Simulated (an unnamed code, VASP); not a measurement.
# Be2TeO (CuAu-ordered zincblende type (invented)) in two plane-wave programs

Aim: how closely do two programs agree when they are given the same cell, functional and k mesh? The cell is generated by rule, not measured, and may not be a known phase. The cell is taken from a series of runs on this material, whose earlier steps may have relaxed, scaled, displaced or heated it; both programs get it as it stands.

Calculated with the unnamed code; plane waves, with VASP 6.6.1 beside it; PBEsol.

### Step 1. The starting structure

Symmetry: P-4m2, No. 115, tetragonal system. The conventional cell has a = 3.378 Å, b = 3.378 Å, c = 4.638 Å, α = 90.00°, β = 90.00°, γ = 90.00°. O has 4 Be at 1.81 Å nearest. Te has 4 Be at 2.38 Å nearest. Be has 2 O at 1.81 Å and 2 Te at 2.38 Å nearest. Farther neighbours and most contacts between anions are not listed.

### Step 2. VASP: relaxation of cell and atoms, PBEsol

The relaxed volume is the usual yardstick between codes: in a stiff, nearly cubic crystal its relative difference is about their pressure difference at one cell divided by the bulk modulus.

Lines of VASP's logs that name or quote its potential files are left out.

INCAR reads:

```
PREC = Accurate ; ENCUT = 600
EDIFF = 1E-6 ; ISMEAR = 0
SIGMA = 0.1 ; LREAL = F
LASPH = T ; NELM = 60
ALGO = Fast ; ISIF = 3
LWAVE = F ; LCHARG = F
GGA = PS ; IBRION = 2
NSW = 100 ; EDIFFG = -0.005
```

POSCAR reads:

```
Be2TeO
1.0
    3.3775590716      0.0000000000      0.0000000000
    0.0000000000      3.3775590716      0.0000000000
    0.0000000000      0.0000000000      4.6381143471
O Te Be
1 1 2
Direct
    0.0000000000      0.0000000000      0.0000000000
    0.5000000000      0.5000000000      0.5000000000
    0.0000000000      0.5000000000      0.1380332445
    0.5000000000      0.0000000000      0.8619667555
```

KPOINTS reads:

```
Automatic mesh
0
Gamma
  12 12 10
```

PAW data sets: O, Te and Be (PBE family, release 64).

Launch:

```
mpirun -np 1 vasp_std > vasp.out
```

Numbers of over 12 decimals in the logs are rounded to 6 here.

Output:

```text
[banner, memory and clock lines left out]
POSCAR found type information on POSCAR O TeBe
 POSCAR found :  3 types and       4 ions
|                                                                             |
|                                                                             |
|     You enforced a specific xc type in the INCAR file but a different       |
|     [... a line on the potential file left out ...]
|     I HOPE YOU KNOW WHAT YOU ARE DOING!                                     |
|                                                                             |

 LDA part: xc-table for (Slater+PW92), standard interpolation
 POSCAR, INCAR and KPOINTS ok, starting setup
 FFT: planning ... GRIDC
 FFT: planning ... GRID_SOFT
 FFT: planning ... GRID
 WAVECAR not read
 entering main loop
N       E                     dE             d eps       ncg     rms          rms(c)
DAV:   1     0.598928905896E+02    0.59893E+02   -0.71369E+03  4032   0.129E+03
DAV:   2    -0.160530795974E+02   -0.75946E+02   -0.69551E+02  5412   0.206E+02
DAV:   3    -0.214809418383E+02   -0.54279E+01   -0.53213E+01  5296   0.619E+01
DAV:   4    -0.215726752671E+02   -0.91733E-01   -0.91482E-01  4852   0.913E+00
DAV:   5    -0.215744578287E+02   -0.17826E-02   -0.17820E-02  5348   0.124E+00    0.822E+00
RMM:   6    -0.204547310757E+02    0.11197E+01   -0.49906E+00  4040   0.144E+01    0.432E+00
RMM:   7    -0.203955389446E+02    0.59192E-01   -0.28863E-01  4037   0.358E+00    0.267E+00
RMM:   8    -0.203765280579E+02    0.19011E-01   -0.13310E-01  4032   0.341E+00    0.578E-01
RMM:   9    -0.203688723036E+02    0.76558E-02   -0.24111E-02  4071   0.112E+00    0.173E-01
RMM:  10    -0.203695056924E+02   -0.63339E-03   -0.93689E-03  4204   0.654E-01    0.108E-01
RMM:  11    -0.203692162822E+02    0.28941E-03   -0.12227E-03  4032   0.315E-01    0.163E-02
RMM:  12    -0.203692271694E+02   -0.10887E-04   -0.14710E-04  4174   0.114E-01    0.217E-02
RMM:  13    -0.203692304977E+02   -0.33283E-05   -0.28160E-05  4235   0.462E-02    0.386E-02
RMM:  14    -0.203692307645E+02   -0.26674E-06   -0.64191E-06  3506   0.198E-02
   1 F= -.20369231E+02 E0= -.20367532E+02  d E =-.203692E+02
[... from here on, the cycles between the ionic steps are left out ...]
   2 F= -.20370890E+02 E0= -.20369253E+02  d E =-.165941E-02
   3 F= -.20372630E+02 E0= -.20371318E+02  d E =-.339948E-02
   4 F= -.20372719E+02 E0= -.20371524E+02  d E =-.348822E-02
   5 F= -.20372722E+02 E0= -.20371508E+02  d E =-.349153E-02
   6 F= -.20372765E+02 E0= -.20371574E+02  d E =-.423083E-04
   7 F= -.20372773E+02 E0= -.20371596E+02  d E =-.504826E-04
   8 F= -.20372764E+02 E0= -.20371610E+02  d E =-.413721E-04
   9 F= -.20372774E+02 E0= -.20371603E+02  d E =-.515994E-04
       N       E                     dE             d eps       ncg     rms          rms(c)
DAV:   1    -0.203728217212E+02   -0.47679E-04   -0.15205E-03  4088   0.360E-01    0.350E-02
RMM:   2    -0.203728055366E+02    0.16185E-04   -0.34684E-05  4032   0.537E-02    0.152E-02
RMM:   3    -0.203728014056E+02    0.41310E-05   -0.87723E-06  4035   0.257E-02    0.527E-03
RMM:   4    -0.203728006132E+02    0.79238E-06   -0.20948E-06  2797   0.131E-02
  10 F= -.20372801E+02 E0= -.20371640E+02  d E =-.267206E-04
[... lines that VASP prints between these steps are left out, but for these:]
 ZBRENT: extrapolating
 ZBRENT: bracketing found
 ZBRENT: interpolating
 ZBRENT: increasing intervall
 ZBRENT: bracketing found
 ZBRENT: interpolating
 reached required accuracy - stopping structural energy minimisation
```

Parts of OUTCAR (step 2):

```text
 ion  position               nearest neighbor table
   1  0.000  0.000  0.000-   3 1.81   4 1.81   3 1.81   4 1.81
   2  0.500  0.500  0.500-   3 2.38   4 2.38   4 2.38   3 2.38
   3  0.000  0.500  0.138-   1 1.81   1 1.81   2 2.38   2 2.38
   4  0.500  0.000  0.862-   1 1.81   1 1.81   2 2.38   2 2.38

----------------------------------------------------------------------------------------

  volume of cell :      52.9112

  direct lattice vectors                    reciprocal lattice vectors
     3.377559072  0.000000000  0.000000000     0.296071802  0.000000000  0.000000000
     0.000000000  3.377559072  0.000000000     0.000000000  0.296071802  0.000000000
     0.000000000  0.000000000  4.638114347     0.000000000  0.000000000  0.215604861

 Following reciprocal coordinates:
            Coordinates               Weight
  0.000000  0.000000  0.000000      1.000000
  0.083333  0.000000  0.000000      4.000000
  0.166667  0.000000  0.000000      4.000000
  0.250000  0.000000  0.000000      4.000000
  0.333333  0.000000  0.000000      4.000000
  0.416667  0.000000  0.000000      4.000000
  0.500000  0.000000  0.000000      2.000000
  0.083333  0.083333  0.000000      4.000000
  0.166667  0.083333  0.000000      8.000000
  0.250000  0.083333  0.000000      8.000000
  0.333333  0.083333  0.000000      8.000000
  0.416667  0.083333  0.000000      8.000000
  0.500000  0.083333  0.000000      4.000000
  0.166667  0.166667  0.000000      4.000000
  0.250000  0.166667  0.000000      8.000000
  0.333333  0.166667  0.000000      8.000000
  0.416667  0.166667  0.000000      8.000000
  0.500000  0.166667  0.000000      4.000000
  0.250000  0.250000  0.000000      4.000000
  0.333333  0.250000  0.000000      8.000000
  0.416667  0.250000  0.000000      8.000000
  0.500000  0.250000  0.000000      4.000000
[...]
7       5.3782      2.00000
      8       6.6373      2.00000
      9       7.1605      1.99990
     10      12.3687      0.00000
     11      12.4832      0.00000
     12      13.3498      0.00000

 k-point    10 :       0.2500    0.0833    0.0000
  band No.  band energies     occupation
      1     -12.6198      2.00000
      2      -5.3339      2.00000
      3       0.3384      2.00000
      4       0.9708      2.00000
      5       1.0223      2.00000
      6       4.0270      2.00000
      7       4.4806      2.00000
      8       6.6631      2.00000
      9       7.7713      0.00000
     10      12.0637      0.00000
     11      12.5626      0.00000
     12      13.1614      0.00000

 k-point    11 :       0.3333    0.0833    0.0000
  band No.  band energies     occupation
      1     -12.5785      2.00000
      2      -5.1438      2.00000
      3       0.2342      2.00000
      4       1.0947      2.00000
      5       1.3235      2.00000
      6       2.9130      2.00000
      7       4.0152      2.00000
      8       6.6720      2.00000
      9       8.4654      0.00000
     10      11.5257      0.00000
     11      12.2761      0.00000
     12      13.1565      0.00000

 k-point    12 :       0.4167    0.0833    0.0000
  band No.  band energies     occupation
      1     -12.5478      2.00000
      2      -4.9944      2.00000
      3       0.3067      2.00000
      4       1.0968      2.00000
      5       1.5607      2.00000
      6       2.2180      2.00000
      7       3.5722      2.00000
      8       6.6655      2.00000
      9       9.1636      0.00000
     10      10.8659      0.00000
     11      12.0921      0.00000
     12      13.3469      0.00000

 [... further k-points ...]

------------------------ aborting loop because EDIFF is reached ----------------------------------------

  FORCE on cell =-STRESS in cart. coord.  units (eV):
  Direction    XX          YY          ZZ          XY          YZ          ZX
  --------------------------------------------------------------------------------------
  augment   -20.42490   -20.42490   -19.24501     0.00000     0.00000     0.00000
  -------------------------------------------------------------------------------------
  Total        0.0123578      0.0123578      0.0055629      0.0000000      0.0000000      0.0000000
  in kB        0.3735434      0.3735434      0.1681506      0.0000000      0.0000000      0.0000000
  external PRESSURE =       0.3050791 kB  Pullay stress =       0.0000000 kB

 VOLUME and BASIS-vectors are now :
 -----------------------------------------------------------------------------
  energy-cutoff  :      600.00
  volume of cell :       53.00
      direct lattice vectors                 reciprocal lattice vectors
     3.397308879  0.000000000 -0.000000000     0.294350627  0.000000000  0.000000000
     0.000000000  3.397308879  0.000000000     0.000000000  0.294350627  0.000000000
     0.000000000 -0.000000000  4.592419024     0.000000000 -0.000000000  0.217750165

 POSITION                                       TOTAL-FORCE (eV/Angst)
 -----------------------------------------------------------------------------------
      0.00000     -0.00000      4.59242         0.000000     -0.000000      0.000000
      1.69865      1.69865      2.29621        -0.000000     -0.000000      0.000000
      3.39731      1.69865      0.64905        -0.000000      0.000000     -0.004727
      1.69865     -0.00000      3.94336        -0.000000     -0.000000      0.004727
 -----------------------------------------------------------------------------------
    total drift:                               -0.000000      0.000000      0.000000

  FREE ENERGIE OF THE ION-ELECTRON SYSTEM (eV)
  ---------------------------------------------------
  free  energy   TOTEN  =       -20.3728006132 eV

  energy  without entropy=      -20.3704802077  energy(sigma->0) =      -20.37164041

 reached required accuracy - stopping structural energy minimisation

[... 12 further parts left out ...]
```

CONTCAR:

```
Be2TeO
   1.00000000000000
     3.3973088786844681    0.0000000000000000   -0.0000000000000000
     0.0000000000000000    3.3973088786844681    0.0000000000000000
     0.0000000000000000   -0.0000000000000000    4.5924190237418792
  O               Te              Be
     1     1     2
Direct
     0.0000000000000000    0.0000000000000000    1.0000000000000000
     0.5000000000000000    0.5000000000000000    0.5000000000000000
     1.0000000000000000    0.5000000000000000    0.1413317393031125
     0.5000000000000000    0.0000000000000000    0.8586682606968874
```

(Part 1 of 2 ends here.)

[Lines on the potential files, build, host, timing and source positions are cut from VASP's logs without a mark.]

[Logs are printed without paths, hosts, clocks, repeated set-up lines and the standing remarks that a program may print on its own settings, such as how far it seeks lower states.]

[Hosts, paths, dates, database ids (printed as entryN), source tags and the programs' standing remarks are cut or masked in the printed files.]

[VASP runs that did not converge can be left out without a line of their own.]
